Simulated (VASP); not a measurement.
A cell of P (relaxed from the omega structure, space group P6/mmm) near equilibrium:

```
CELL_PARAMETERS angstrom
      4.39706     0.00000     0.00000
     -2.19853     3.80797     0.00000
      0.00000     0.00000     2.46472
ATOMIC_POSITIONS crystal
  P  0.00000 0.00000 0.00000
  P  0.33333 0.66667 0.50000
  P  0.66667 0.33333 0.50000
```

Computed with PBEsol GGA, VASP's PBE PAW potentials (set 64) (plane waves; VASP).

```csv
run,ΔE (meV/atom),σxx,σyy,σzz,"largest shear component, with its sign (GPa)",largest force (eV/Å)
as it is,0.0,0.05,0.05,1.50,0.00,0.000
after one change,-0.1,0.06,0.06,1.48,0.00,0.030
```
Stress is in GPa, positive when the cell is compressed.

Name the change that produced these shifts.
A. isotropic strain of +4.0 %
B. atom 3 (P) moved by -0.150 Å along x
C. atom 3 (P) moved by -0.025 Å along z
D. isotropic strain of -1.0 %

C, atom 3 (P) moved by -0.025 Å along z

The structure was generated: P was put into the omega type (P6/mmm), which need not be its known phase. Symmetry holds the atoms at a saddle, not a minimum: the energy falls when atom 3 moves along z, and the force on it then points further along the move. VASP warned that the highest band is occupied, so more bands are needed.
